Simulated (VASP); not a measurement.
A 71-atom supercell of GaN (wurtzite) holds N vacancy in charge state -2. It is relaxed twice, with the total moment held at 1 and at 3 μB. The numbers are results of PBE GGA, VASP's PBE PAW potentials (set 64) (plane waves; VASP), not measurements. Numerical set-up: PREC = Normal, LREAL = Auto, ISYM = 0, NELECT = 285.0, EDIFF = 1E-5, 400 eV cut-off, 1×1×1 Γ-centred mesh, Gaussian smearing of 0.050 eV, potentials Ga N.

The cell is charged, with a uniform compensating background. The supercell is sampled at Γ alone, which is coarse: total energies, pressure and levels can be off, energies of defects by several tenths of an eV.

### Question
Which spin state lies lower, and by how much?

### Answer
The state with 1 μB lies lower, by 0.83 eV.

The cell is a supercell with a defect, built from GaN (wurtzite).
